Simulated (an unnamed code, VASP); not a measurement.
# Mo2C in two plane-wave programs, part 2 of 2

Aim: how closely do two programs agree when they are given the same cell, functional and k mesh? The cell is taken from a series of runs on this material, whose earlier steps may have relaxed, scaled, displaced or heated it; both programs get it as it stands.

VASP 6.6.1 and the unnamed code.

So far: Starting point; VASP: zone-centre phonons, PBEsol.

## Step 3: unnamed code: zone-centre phonons, PBEsol

Level of this step: the unnamed code beside VASP: Kohn-Sham DFT, plane waves, PBEsol (unnamed code).

The unnamed code runs on its PAW soft_1 files.

The same cell, functional, mesh and smearing now go to the unnamed code, which takes its cutoff from its data sets.

Input file input.yaml:

```yaml
crystal:
  lattice:
    - [2.959898927, 0.0, 0.0]
    - [-1.4799494635, 2.6658815699, 0.0]
    - [0.0, 0.0, 28.6]
  atoms:
    - { symbol: C, position: [0.0, 0.0, 0.3496503497] }
    - { symbol: Mo, position: [0.3346143603, 0.6692287206, 0.3888602322] }
    - { symbol: Mo, position: [0.6653856397, 0.3307712794, 0.3104404672] }
  periodic: [true, true, false]
kpoints:
  mp_grid: { grid: [18, 18, 1] }
hamiltonian:
  xc: pbesol
  pseudopotentials: { kind: paw, paw: { folder: soft_1 }, xc_functional: pbe }
scf:
  occupations: { method: methfessel_paxton, width: 0.2 }
output:
  eigenvalues: true
phonons:
  method: dfpt
```

Run with:

```bash
dft run input.yaml --threads 4 --pin off --max-ram 16384MiB --backend cpu --events-out ev --progress --plain --runs-dir out
```

Numbers of over 12 decimals in the logs are rounded to 6 here.

Output:

```text
Warning: crystal.symmetry: narrowed to the stabiliser of the run's FFT grids — unitary ops 4 → 2. A phonons.method: dfpt run fills in the rows of the dynamical matrix that it does not solve by its symmetry operations, which is exact only for operations that map its FFT grids onto themselves: filled in by any other, the frequencies could depend on the order in which like atoms are typed, or, by more than the grids' own error, on where the crystal sits among the grids' points. Excluded: 2 operations. The run can therefore solve more perturbations, solve them on more k-points, or both, and cost more. [rest of the remark cut]
Engine: dft, aarch64-unknown-linux-gnu
Pseudopotentials: kind: paw
Pseudopotential: C, paw, valence charge 4, recommended cutoff 420 eV (normal), soft_1/C.paw
Pseudopotential: Mo, paw, valence charge 14, recommended cutoff 420 eV (normal), soft_1/Mo.paw
Functional definition: PBEsol
  exchange = pbesol_x
  correlation = pbesol_c
Crystal: 3 atoms, lattice volume = 225.675 Å³
Basis set: ecut = 420 eV, 4351 PW (Γ), exchange–correlation on 48×48×384 points (8 copies of the dense FFT grid, shifted against one another)
Bands: 20, of which v1, the nominal top of the filled ones, is band 16 counted from 1 (15 counted from 0)
Symmetry: 4 space group operations
k-points: 91 of 324 (irreducible under 2 space group operations, time reversal used)
Non-local potential: C, projectors of the file, l = 0: 2, l = 1: 2, l = 2: 1
Non-local potential: Mo, projectors of the file, l = 0: 3, l = 1: 2, l = 2: 2, l = 3: 1
PAW form: soft (Blöchl's): semilocal exchange-correlation on the pseudo side does not see the compensation charge
PAW frozen core: C, regenerated for the run's functional, and the local potential with it (the file was generated under x = pbe(κ = 0.804, μ = 0.219515), c = pbe(β = 0.066725))
PAW frozen core: Mo, regenerated for the run's functional, and the local potential with it (the file was generated under x = pbe(κ = 0.804, μ = 0.219515), c = pbe(β = 0.066725))
PAW one-centre angular grid: C, 110 points (default); XC on 64 Gauss nodes
PAW one-centre angular grid: Mo, 590 points (default); XC on 64 Gauss nodes
Initial density: superposition of atomic densities (neutral atoms: chi_scale 0, normalization atom)
Initial wavefunctions: pseudopotential atomic-orbital guess
Functional: x = pbesol(κ = 0.804, μ = 0.123457), c = pbesol(β = 0.046)
SCF iter   1: F=—  HF=-10044.298042 eV  |F-HF|=—  |Δ(HF+E_count)|=         —  Δρ=7.04e-2  dr2=2.24e1  ethr=3.10e-3  ⟨swp⟩=11.8  Hψ=33132  notcnv=0
automatic band count: the SCF goes on with 24 bands, as 20 were too few: they end inside the smearing window of the response
preconditioner: auto → LDOS  [metal: Δε(μ)=0.009 eV  Ē_g=9.182 eV  σ=0.200 eV  W_gap=0.04  n_scr=16 (ndim 8)  ℏωp=9.9 eV  f_vac=0.751  D(μ)=3.68/eV (n_scr^D=14)  β→1.0]
SCF iter   2: F=—  HF=-10039.524680 eV  |F-HF|=—  |Δ(HF+E_count)|=    4.77e0  S|Δr|=    0.00e0  Δρ=2.88e-2  dr2=1.97e0  ethr=3.10e-3  ⟨swp⟩=5.2  Hψ=7479  notcnv=0  defer=191
SCF iter   3: F=—  HF=-10039.165071 eV  |F-HF|=—  |Δ(HF+E_count)|=   3.60e-1  S|Δr|=    0.00e0  Δρ=8.77e-3  dr2=3.13e-1  ethr=3.10e-3  ⟨swp⟩=4.2  Hψ=6602  notcnv=0  defer=188
SCF iter   4: F=—  HF=-10039.079934 eV  |F-HF|=—  |Δ(HF+E_count)|=   8.51e-2  S|Δr|=    0.00e0  Δρ=2.09e-3  dr2=1.13e-2  ethr=9.77e-4  ⟨swp⟩=3.7  Hψ=5470  notcnv=0  defer=187
SCF iter   5: F=—  HF=-10039.079218 eV  |F-HF|=—  |Δ(HF+E_count)|=   7.15e-4  S|Δr|=    0.00e0  Δρ=4.36e-4  dr2=7.00e-4  ethr=3.52e-5  ⟨swp⟩=3.8  Hψ=4632  notcnv=0  defer=187
SCF iter   6: F=—  HF=-10039.079376 eV  |F-HF|=—  |Δ(HF+E_count)|=   1.58e-4  S|Δr|=    0.00e0  Δρ=1.16e-4  dr2=6.86e-5  ethr=2.19e-6  ⟨swp⟩=3.3  Hψ=3687  notcnv=0  defer=187
SCF iter   7: F=—  HF=-10039.079396 eV  |F-HF|=—  |Δ(HF+E_count)|=   1.99e-5  S|Δr|=    0.00e0  Δρ=3.63e-5  dr2=9.37e-6  ethr=2.14e-7  ⟨swp⟩=3.3  Hψ=3623  notcnv=0  defer=187
SCF iter   8: F=—  HF=-10039.079394 eV  |F-HF|=—  |Δ(HF+E_count)|=   2.18e-6  S|Δr|=    0.00e0  Δρ=1.41e-5  dr2=9.38e-7  ethr=2.93e-8  ⟨swp⟩=3.8  Hψ=4042  notcnv=0  defer=187
SCF iter   9: F=—  HF=-10039.079529 eV  |F-HF|=—  |Δ(HF+E_count)|=   1.36e-4  S|Δr|=    0.00e0  Δρ=4.19e-6  dr2=4.63e-8  ethr=2.93e-9  ⟨swp⟩=4.0  Hψ=4704  notcnv=0  defer=187
SCF iter  10: F=—  HF=-10039.079530 eV  |F-HF|=—  |Δ(HF+E_count)|=   5.44e-8  S|Δr|=    0.00e0  Δρ=9.42e-7  dr2=1.92e-9  ethr=1.45e-10  ⟨swp⟩=4.1  Hψ=5037  notcnv=0  defer=187
SCF iter  11: F=—  HF=-10039.079530 eV  |F-HF|=—  |Δ(HF+E_count)|=   7.66e-9  S|Δr|=    0.00e0  Δρ=3.29e-7  dr2=2.34e-10  ethr=6.00e-12  ⟨swp⟩=3.6  Hψ=4775  notcnv=0  defer=187
SCF iter  12: F=—  HF=-10039.079530 eV  |F-HF|=—  |Δ(HF+E_count)|=   1.80e-9  S|Δr|=    0.00e0  Δρ=5.63e-8  dr2=1.73e-11  ethr=1.00e-12  ⟨swp⟩=3.9  Hψ=4410  notcnv=0  defer=187
SCF iter  13: F=-10039.079530 eV  HF=-10039.079530 eV  |F-HF|=4.55e-11  |Δ(HF+E_count)|=  3.71e-10  S|Δr|=    0.00e0  Δρ=1.60e-8  dr2=6.98e-13  ethr=1.00e-12  ⟨swp⟩=24.7  Hψ=20698  notcnv=0
SCF 1 converged in 13 iterations: F = -10039.079530 eV  dr2 = 6.98e-13
  greatest PAW one-centre occupation: 0.999 electrons in one spin orbital (limit 2), on the Mo atom at site 2 (counted from 0), in its partial waves of l = 0
DFPT response loops at Γ: preconditioner auto → none (partly filled bands, converged f_vac=0.756); β = 0.50; Broyden in place of MSR1
SCF converged after 13 iterations
Stability not checked: this state was not tested for a lower state beside it, because cold or Methfessel-Paxton smearing, or corrected tetrahedra, fill the levels in a way that the test cannot read (fill_not_monotonic; see scf.lower_state_search)
Free energy (F): -10039.079530 eV
Harris-Foulkes:  -10039.079530 eV  (|F-HF|=4.55e-11)
Internal energy: -10039.076503 eV  (E = F + TS)
E sigma→0 (E₀):  -10039.078773 eV
Entropy (-TS):   -0.003026 eV (-1.009 meV/atom)
Fermi energy:    -4.848879 eV
--- Per-component energies (eV) ---
  E_band       = -897.383932
  E_kinetic    = 929.917695
  E_local      = -70233.854349  (includes V_loc(G=0)·N_el)
  E_nonlocal   = 325.392350
  E_hartree    = 34452.078592
  E_xc         = -395.191526
  E_vxc        = -493.642718  (∫ρ·V_xc dr)
  E_paw        = -6404.718125  (= ΣΔE_a)
  E_vpaw       = -329.354295  (= ΣTr[D̂ρ^β])
  E_aug_tail   = 0.000117  (compensation charges beyond the density's cutoff)
  E_ewald      = 31286.859041
  E_core_change = 0.439700  (= ΣΔE_core)
  E_smearing   = -0.003026  (= −TS)
  E_closure    = -0.000000  (closes the sum)
  Σ components = -10039.079530   (vs F -10039.079530, Δ=0.00e0)
--- Band table (eV; the first three rows and the last of 91) ---
  k-point 0: bands = [... 12 lower, -6.7446, -6.5351, -6.1967, -5.6407, -5.6094, -4.8832, -4.6641, -3.6110, ... 4 higher]
  k-point 1: bands = [... 12 lower, -6.8782, -6.5305, -6.1437, -5.6975, -5.5495, -4.8673, -4.6800, -3.5514, ... 4 higher]
  k-point 2: bands = [... 12 lower, -7.1898, -6.5180, -5.9924, -5.9196, -5.4354, -4.7150, -4.6837, -3.3593, ... 4 higher]
  k-point 90: bands = [... 12 lower, -7.7888, -7.0948, -6.0913, -4.9004, -4.0006, -3.1853, -2.5138, -2.3098, ... 4 higher]
  ° read free of the cell's end (the report's vacuum.weakly_bound_levels)
--- Phonons (Γ-DFPT): 9 representative perturbations + reference, on 91 of 324 k-points (Σ response iterations 47) ---
  ASR residual: 3.575e-5 → 0.000e0 eV/Å²; symmetrization residual: 8.613e-6 eV/Å²
  The last average, over the group as it would stand without the narrowing to the FFT grids, took up to 7.474e-7 eV/Å² of the zone centre's force constants
  ASR residual per site (eV/Å²): 3.57e-5 2.77e-5 2.84e-5
  Γ frequencies (cm⁻¹): 0.00 0.00 0.00 157.23 179.80 248.49 580.08 661.58 677.94
  non-analytic LO–TO correction: not included (Born effective charges unavailable; polar crystals: no LO–TO splitting at Γ)
```

The job ended after 1.9 min (4 threads of Arm Neoverse V2, shared host; peak memory 1.6 GiB).

The column dr2 measures how far the density is from self-consistency, as an energy; F and HF (Harris–Foulkes) agree once it is small.

## Step 4: Comparison

Known differences besides the potentials themselves: the unnamed code cuts the interaction across the vacuum, VASP repeats the sheet without a dipole correction; the cutoff is 420 eV in the unnamed code and 600 eV in VASP; the unnamed code makes its cores anew for this functional, VASP keeps those of its PBE data sets. Total energies have different zeros and are not compared.

The two programs side by side:

| quantity | unnamed code | VASP | difference |
| --- | --- | --- | --- |
| optical mode 1 (cm⁻¹) | 157.2 | 157.6 | -0.25 % |
| optical mode 2 (cm⁻¹) | 179.8 | 180.5 | -0.38 % |
| optical mode 3 (cm⁻¹) | 248.5 | 249.6 | -0.43 % |
| optical mode 4 (cm⁻¹) | 580.1 | 580.4 | -0.06 % |
| optical mode 5 (cm⁻¹) | 661.6 | 662.3 | -0.11 % |
| optical mode 6 (cm⁻¹) | 677.9 | 678.6 | -0.10 % |

Modes are paired by rising frequency, not by their patterns, so a pair may set unlike modes beside each other; they are those without the splitting of longitudinal modes. Where the cell holds vacuum, a pressure given here is an average over it and none of the material.

## Step 5: What came out

* r.m.s. difference of the optical zone-centre modes, each program's sorted by frequency (zone-centre phonons, PBEsol): 0.70 cm⁻¹

In words: The r.m.s. difference of the optical zone-centre modes, each program's sorted by frequency is 0.70 cm⁻¹ (zone-centre phonons, PBEsol). How closely two codes agree says nothing of how well the functional describes the real material.

[Lines on the potential files, build, host, timing and source positions are cut from VASP's logs without a mark.]

[Logs are printed without paths, hosts, clocks, repeated set-up lines and the standing remarks that a program may print on its own settings, such as how far it seeks lower states.]

[Hosts, paths, dates, database ids (printed as entryN), source tags and the programs' standing remarks are cut or masked in the printed files.]

[VASP runs that did not converge can be left out without a line of their own.]
